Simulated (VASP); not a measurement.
# MoRh (Fm-3m) in VASP: a series of runs

Runs on MoRh. Level: PBE. Tasks: single point.

Program: VASP 6.6.1. These are calculated values, not measurements. Logs are shortened: lines on timing, memory, paths and dates and some standing lists are left out, and cuts for length are marked.

## Step 1: The cell of the first run

It takes space group Fm-3m (No. 225, cubic). Conventional cell: a = 4.964 Å, b = 4.964 Å, c = 4.964 Å, α = 90.00°, β = 90.00°, γ = 90.00°. Mo (site symmetry m-3m) has 6 Rh at 2.48 Å within 3.3 Å. Within 3.3 Å of Rh (site symmetry m-3m) lie 6 Mo at 2.48 Å.

The cell was generated, and may not be a known phase.

## Step 2: Single point, PBE

INCAR reads:

```
SYSTEM = MoRh
ALGO = Normal
EDIFF = 1E-6
ENCUT = 500
GGA = PE
GGA_COMPAT = .False.
ISIF = 2
ISMEAR = 0
LASPH = .True.
LCHARG = .True.
LELF = .True.
LREAL = .False.
LVHAR = .True.
LWAVE = .False.
NBANDS = 22
NELM = 120
PREC = Accurate
SIGMA = 0.1
```

KPOINTS reads:

```
k-points
0
Gamma
  6 6 6
  0 0 0
```

POSCAR reads:

```
MoRh
1.0
    0.0000000000      2.4821138800      2.4821138800
    2.4821138800      0.0000000000      2.4821138800
    2.4821138800      2.4821138800      0.0000000000
Mo Rh
1 1
Direct
    0.5000000000      0.5000000000      0.5000000000
    0.0000000000      0.0000000000      0.0000000000
```

Potentials or basis: VASP PAW PBE potentials, release 64 (Mo_sv, Rh_pv).

The run is started by

```sh
$ cat potpaw_PBE.64/Mo_sv/POTCAR potpaw_PBE.64/Rh_pv/POTCAR > POTCAR
$ mpirun -np 1 vasp_std > vasp.out
```

OUTCAR:

```text
SYSTEM = MoRh
   EDIFF = 1E-6
   ENCUT = 500
   GGA = PE
   ISIF = 2
   ISMEAR = 0
   LASPH = .True.
   LREAL = .False.
   NELM = 120
   PREC = Accurate

 ion  position               nearest neighbor table
   1  0.500  0.500  0.500-   2 2.48   2 2.48   2 2.48   2 2.48   2 2.48   2 2.48
   2  0.000  0.000  0.000-   1 2.48   1 2.48   1 2.48   1 2.48   1 2.48   1 2.48

  LATTYP: Found a face centered cubic cell.
 ALAT       =     4.9642277600

  Lattice vectors:

 A1 = (   0.0000000000,   2.4821138800,   2.4821138800)
 A2 = (   2.4821138800,   0.0000000000,   2.4821138800)
 A3 = (   2.4821138800,   2.4821138800,   0.0000000000)

Analysis of symmetry for initial positions (statically):
=====================================================================
 Subroutine PRICEL returns:
 Original cell was already a primitive cell.

 Routine SETGRP: Setting up the symmetry group for a
 face centered cubic supercell.

 Subroutine GETGRP returns: Found 48 space group operations
 (whereof 48 operations were pure point group operations)
 out of a pool of 48 trial point group operations.

The static configuration has the point symmetry O_h .

Analysis of symmetry for dynamics (positions and initial velocities):
=====================================================================
 Subroutine PRICEL returns:
 Original cell was already a primitive cell.

 Routine SETGRP: Setting up the symmetry group for a
 face centered cubic supercell.

 Subroutine GETGRP returns: Found 48 space group operations
 (whereof 48 operations were pure point group operations)
 out of a pool of 48 trial point group operations.

The dynamic configuration has the point symmetry O_h .

 Subroutine INISYM returns: Found 48 space group operations
 (whereof 48 operations are pure point group operations),
 and found     1 'primitive' translations

----------------------------------------------------------------------------------------

                                     Primitive cell

  volume of cell :      30.5841

  direct lattice vectors                    reciprocal lattice vectors
     0.000000000  2.482113880  2.482113880    -0.201441201  0.201441201  0.201441201
     2.482113880  0.000000000  2.482113880     0.201441201 -0.201441201  0.201441201
     2.482113880  2.482113880  0.000000000     0.201441201  0.201441201 -0.201441201

  length of vectors
     3.510239112  3.510239112  3.510239112     0.348906394  0.348906394  0.348906394

[... 69 lines left out ...]
   ENCUT  =  500.0 eV  36.75 Ry    6.06 a.u.   6.40  6.40  6.40*2*pi/ulx,y,z
   NELM   =    120;   NELMIN=  2; NELMDL= -5     # of ELM steps
   EDIFF  = 0.1E-05   stopping-criterion for ELM
   LREAL  =      F    real-space projection
   EDIFFG = 0.1E-04   stopping-criterion for IOM
   NSW    =      0    number of steps for IOM
   IBRION =     -1    ionic relax: 0-MD 1-quasi-New 2-CG
   NFREE  =      0    steps in history (QN), initial steepest desc. (CG)
   ISIF   =      2    stress and relaxation
   ISYM   =      2    0-nonsym 1-usesym 2-fastsym
   POTIM  = 0.5000    time-step for ionic-motion
   TEBEG  =    0.0;   TEEND  =   0.0 temperature during run
   PSTRESS=    0.0 pullay stress
   NELECT =      29.0000    total number of electrons
   NUPDOWN=      -1.0000    fix difference up-down
   EMIN   =  10.00;   EMAX   =-10.00  energy-range for DOS
   EFERMI =   0.00;   METHOD = LEGACY
   ISMEAR =     0;   SIGMA  =   0.10  broadening in eV -4-tet -1-fermi 0-gaus
   EFERMI_NEDOS =   21; number of points for ismear=-14 and -15
   IALGO  =     38    algorithm
   IMIX   =      4    mixing-type and parameters
     AMIX     =   0.40;   BMIX     =  1.00
     AMIX_MAG =   1.60;   BMIX_MAG =  1.00
  volume/ion in A,a.u.               =      15.29       103.20
  Fermi-wavevector in a.u.,A,eV,Ry     =   1.608332  3.039307 35.194638  2.586733
  Thomas-Fermi vector in A             =   2.704219
   LORBIT       =      0    0 simple, 1 ext, 2 COOP (PROOUT), +10 PAW based schemes
   GGA     = PE    functional components
   LHFCALC =     F    Hartree Fock is set to
   AEXX    =    0.0000 exact exchange contribution
   IVDW    =     0    specifies the selected vdW correction
   LEPSILON=     F    determine dielectric tensor
   LRPA    =     F    only Hartree local field effects (RPA)
 non-spin polarized calculation
 Gauss-broadening in eV      SIGMA  =   0.10
  energy-cutoff  :      500.00
  volume of cell :       30.58
 maximum number of plane-waves:       791
 NGX is ok and might be reduce to    28
   NGX = 13   NGY = 13   NGZ = 13

 number of electron      29.0000000 magnetization

 Free energy of the ion-electron system (eV)
  ---------------------------------------------------
  ext. energy  EPLUGINS =         0.00000000
  ---------------------------------------------------
  free energy    TOTEN  =       -16.34999830 eV

  energy without entropy =      -16.32345606  energy(sigma->0) =      -16.33672718

 E-fermi :  12.2223     XC(G=0): -13.3133

 val. band max:       12.2032042956   @ k =   0.5000   0.3333   0.1667
 cond. band min:      12.2443564740   @ k =   0.3333   0.3333   0.0000
 fundamental gap:      0.0411521784
 Fermi energy:        12.2223312054

 k-point     1 :       0.0000    0.0000    0.0000
  band No.  band energies     occupation
      1     -49.4125      2.00000
      2     -35.0660      2.00000
      3     -35.0660      2.00000
      4     -35.0660      2.00000
      5     -23.4467      2.00000
      6     -23.4467      2.00000
[... 389 lines left out ...]
     21      20.4092      0.00000
     22      27.5800      0.00000

------------------------ aborting loop because EDIFF is reached ----------------------------------------

  FORCE on cell =-STRESS in cart. coord.  units (eV):
  Direction    XX          YY          ZZ          XY          YZ          ZX
  --------------------------------------------------------------------------------------
  -------------------------------------------------------------------------------------
  Total        4.8613159      4.8613159      4.8613159      0.0000000      0.0000000     -0.0000000
  in kB      254.6650337    254.6650337    254.6650337      0.0000000      0.0000000     -0.0000000
  external PRESSURE =     254.6650337 kB  Pullay stress =       0.0000000 kB

 VOLUME and BASIS-vectors are now :
 -----------------------------------------------------------------------------
  energy-cutoff  :      500.00
  volume of cell :       30.58
      direct lattice vectors                 reciprocal lattice vectors
     0.000000000  2.482113880  2.482113880    -0.201441201  0.201441201  0.201441201
     2.482113880  0.000000000  2.482113880     0.201441201 -0.201441201  0.201441201
     2.482113880  2.482113880  0.000000000     0.201441201  0.201441201 -0.201441201

 POSITION                                       TOTAL-FORCE (eV/Angst)
 -----------------------------------------------------------------------------------
      2.48211      2.48211      2.48211        -0.000000     -0.000000     -0.000000
      0.00000      0.00000      0.00000         0.000000      0.000000      0.000000
 -----------------------------------------------------------------------------------
    total drift:                                0.000000      0.000000      0.000000

  FREE ENERGIE OF THE ION-ELECTRON SYSTEM (eV)
  ---------------------------------------------------
  free  energy   TOTEN  =       -16.3499983023 eV

  energy  without entropy=      -16.3234560625  energy(sigma->0) =      -16.33672718
```

OSZICAR:

```text
N       E                     dE             d eps       ncg     rms          rms(c)
DAV:   1     0.311110300482E+03    0.31111E+03   -0.17330E+04   704   0.137E+03
DAV:   2    -0.105952040472E+02   -0.32171E+03   -0.31166E+03   758   0.446E+02
DAV:   3    -0.172406635594E+02   -0.66455E+01   -0.65726E+01   800   0.702E+01
DAV:   4    -0.172846941161E+02   -0.44031E-01   -0.43974E-01   776   0.583E+00
DAV:   5    -0.172853281239E+02   -0.63401E-03   -0.63400E-03   812   0.687E-01    0.182E+01
DAV:   6    -0.166326178645E+02    0.65271E+00   -0.24858E+00   728   0.122E+01    0.720E+00
DAV:   7    -0.166104955846E+02    0.22122E-01   -0.31736E+00   716   0.130E+01    0.556E+00
DAV:   8    -0.163549432465E+02    0.25555E+00   -0.46526E-01   722   0.572E+00    0.143E+00
DAV:   9    -0.163555663508E+02   -0.62310E-03   -0.53964E-02   794   0.164E+00    0.695E-01
DAV:  10    -0.163510177467E+02    0.45486E-02   -0.29752E-02   716   0.133E+00    0.257E-01
DAV:  11    -0.163500105278E+02    0.10072E-02   -0.20521E-03   770   0.375E-01    0.494E-02
DAV:  12    -0.163499984569E+02    0.12071E-04   -0.10736E-04   796   0.777E-02    0.196E-02
DAV:  13    -0.163499983023E+02    0.15463E-06   -0.42632E-06   722   0.185E-02
   1 F= -.16349998E+02 E0= -.16336727E+02  d E =-.265422E-01
```

stdout:

```text
POSCAR found type information on POSCAR MoRh
 POSCAR found :  2 types and       2 ions
 scaLAPACK will be used
 LDA part: xc-table for (Slater+PW92), standard interpolation
 POSCAR, INCAR and KPOINTS ok, starting setup
 FFT: planning ... GRIDC
 FFT: planning ... GRID_SOFT
 FFT: planning ... GRID
 WAVECAR not read
 entering main loop
```

Wall time 28 s (1 thread of Intel Xeon 8259CL, shared host); peak memory 0.16 GiB.

Results:

| Quantity | Value |
| --- | --- |
| Free energy | -16.3500 eV |
| Pressure | 25.5 GPa |
| Band gap on the k mesh | zero (an odd number of electrons rules out a gap without spin polarisation) |

Caveat: the k points lie up to 0.37 Å⁻¹ apart, too coarse for converged energies and pressures of a metal.

## Step 3: Single point, PBE

This run uses another cell than the first one, of 16.89 Å³/atom.

INCAR reads:

```
SYSTEM = MoRh
PREC = Accurate
ENCUT = 500
EDIFF = 1E-6
ISMEAR = 0
SIGMA = 0.1
LREAL = .FALSE.
LASPH = .TRUE.
NELM = 120
ALGO = Normal
ISIF = 2
LWAVE = .FALSE.
LCHARG = .FALSE.
GGA = PE
NBANDS = 22
GGA_COMPAT = .FALSE.
```

KPOINTS reads:

```
Automatic mesh
0
G
  6 6 6
  0 0 0
```

POSCAR reads:

```
MoRh
1.0
    0.0000000000      2.5656316325      2.5656316325
    2.5656316325      0.0000000000      2.5656316325
    2.5656316325      2.5656316325      0.0000000000
Mo Rh
1 1
Direct
    0.5000000000      0.5000000000      0.5000000000
    0.0000000000      0.0000000000      0.0000000000
```

Potentials or basis: VASP PAW PBE potentials, release 64 (Mo_sv, Rh_pv).

The run is started by

```sh
$ cat potpaw_PBE.64/Mo_sv/POTCAR potpaw_PBE.64/Rh_pv/POTCAR > POTCAR
$ mpirun -np 1 vasp_std > vasp.out
```

Run time: 28 s. Hardware: 1 thread of Intel Xeon 8259CL, shared host; peak memory 0.16 GiB.

It converged, with:

* Free energy: -16.5845 eV
* Pressure: 0.2 GPa
* Band gap on the k mesh: zero (an odd number of electrons rules out a gap without spin polarisation)

Levels at points of the mesh, in eV from the Fermi level:
| k point | band 10 | band 11 | band 12 | band 13 | band 14 | band 15 | band 16 | band 17 | band 18 | band 19 |
| --- | --- | --- | --- | --- | --- | --- | --- | --- | --- | --- |
| (0.00, 0.00, 0.00) | -5.37 | -4.81 | -4.81 | -4.81 | 1.62 | 1.62 | 1.62 | 3.68 | 3.68 | 8.31 |
| (0.50, 0.00, 0.00) | -3.19 | -3.19 | -2.29 | -2.29 | -1.80 | -1.80 | 0.04 | 0.04 | 0.18 | 2.25 |
| (0.50, 0.50, 0.00) | -4.62 | -3.68 | -2.01 | -2.01 | -0.54 | 0.53 | 0.53 | 1.72 | 3.60 | 5.08 |

The gap in the log of VASP goes by the Fermi energy; the results here count the filled bands.